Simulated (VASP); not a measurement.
A convergence study with VASP on HfB2 (AlB2 type): a few settings are varied, all else stays as given below, so the limit is that of these other settings. The cell's lengths are 1 % over those of the tabulated start and one atom is moved, so it is off equilibrium.

```xyz
3
Lattice="1.5857 -2.7465 0.0000 1.5857 2.7465 0.0000 0.0000 0.0000 3.5148" Properties=species:S:1:pos:R:3 pbc="T T T"
Hf     0.0000     0.0000     0.0000
B      1.5857     0.9155     1.7574
B      1.6463    -0.9155     1.7574
```

All values below come from PBE GGA, VASP's PBE PAW potentials (set 64) (plane waves; VASP). The last row used: LREAL = Auto, 700 eV cut-off, 9×9×8 Γ-centred mesh, first-order Methfessel-Paxton smearing of 0.10 eV, potentials Hf_pv B.

Unless said otherwise, spin-orbit coupling is left out, though it shifts the bands of the heavy elements here.

```tsv
setting	E (eV/atom)	pressure (GPa)	largest force (eV/Å)	plane waves
ENCUT = 400, LREAL = .FALSE., PREC = Normal	-8.7810	-5.89	[?]	564
ENCUT = 500, LREAL = .FALSE., PREC = Normal	-8.7814	-5.87	0.905	787
ENCUT = 600, LREAL = .FALSE., PREC = Normal	-8.7823	-5.89	0.904	1041
ENCUT = 700, LREAL = .FALSE., PREC = Normal	[?]	[?]	0.905	1306
ENCUT = 500, LREAL = .FALSE., PREC = Accurate	-8.7814	-5.87	0.905	787
ENCUT = 600, LREAL = .FALSE., PREC = Accurate	-8.7823	-5.89	0.904	1041
ENCUT = 400, LREAL = Auto, PREC = Normal	-8.7810	-5.84	0.907	564
ENCUT = 500, LREAL = Auto, PREC = Normal	-8.7814	-5.97	0.904	787
ENCUT = 600, LREAL = Auto, PREC = Normal	-8.7825	-5.99	0.909	1041
ENCUT = 700, LREAL = Auto, PREC = Normal	-8.7830	-5.89	0.901	1306
ENCUT = 400, LREAL = Auto, PREC = Accurate	-8.7812	-5.89	0.905	564
ENCUT = 500, LREAL = Auto, PREC = Accurate	-8.7817	-5.84	0.905	787
ENCUT = 600, LREAL = Auto, PREC = Accurate	-8.7825	-5.89	0.905	1041
ENCUT = 700, LREAL = Auto, PREC = Accurate	-8.7830	-5.95	0.905	1306
```

Q: What belongs in the gaps?

A: 
- ENCUT = 700, LREAL = .FALSE., PREC = Normal, E (eV/atom): -8.7827
- ENCUT = 700, LREAL = .FALSE., PREC = Normal, pressure (GPa): -5.85
- ENCUT = 400, LREAL = .FALSE., PREC = Normal, largest force (eV/Å): 0.906

Left out are rungs that failed or repeat a setting and relaxations that didn't move; long series are thinned to 24 rows.

The compound is HfB2 in the AlB2 type structure. The cell was not relaxed at this level, it is distorted from the ideal structure.
